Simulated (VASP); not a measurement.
Computed with PBE GGA, VASP's PBE PAW potentials (set 64) (plane waves; VASP).

The input files of a VASP run:

INCAR:
```
SYSTEM = BN
PREC = Accurate
ENCUT = 620
EDIFF = 1E-6
NELM = 100
ALGO = Normal
LREAL = .FALSE.
LASPH = .TRUE.
ISMEAR = 0
SIGMA = 0.05
GGA = PE
LWAVE = .FALSE.
LCHARG = .FALSE.
IBRION = 2
ISIF = 3
NSW = 40
EDIFFG = -0.02
PSTRESS = 300
```

### KPOINTS
```
Automatic mesh
0
Gamma
13 13 13
0 0 0
```

### POSCAR
```
BN
1.0
  0.0000000000   1.7702365696   1.7702365696
  1.7702365696   0.0000000000   1.7702365696
  1.7702365696   1.7702365696   0.0000000000
B N
1 1
Cart
  0.0000000000   0.0000000000   0.0000000000
  0.8851182848   0.8851182848   0.8851182848
```

POTCAR, in this order: B N (PBE.64 set). Program: vasp_std.

Q: Estimate the energy per atom (σ→0), without the pV term.

A: 
```json
{
  "energy per atom (σ→0)": "-8.691 eV/atom"
}
```

### OSZICAR
```
...
DAV:   6    -0.174924011016E+02    0.95914E+00   -0.33744E+00  1832   0.149E+01    0.350E+00
DAV:   7    -0.173975118602E+02    0.94889E-01   -0.12941E-01  1824   0.357E+00    0.198E+00
DAV:   8    -0.173810764074E+02    0.16435E-01   -0.45184E-02  1544   0.200E+00    0.226E-01
DAV:   9    -0.173813234133E+02   -0.24701E-03   -0.50736E-04  1424   0.270E-01    0.815E-02
DAV:  10    -0.173813922174E+02   -0.68804E-04   -0.12873E-04  1896   0.122E-01    0.165E-02
DAV:  11    -0.173813962805E+02   -0.40631E-05   -0.50574E-06  1512   0.246E-02    0.584E-03
DAV:  12    -0.173813963904E+02   -0.10989E-06   -0.76595E-07   712   0.851E-03
   1 F= -.15303927E+02 E0= -.15303927E+02  d E =-.153039E+02
```

The compound is BN in the zinc blende structure. It was relaxed first under an external pressure of 30 GPa.
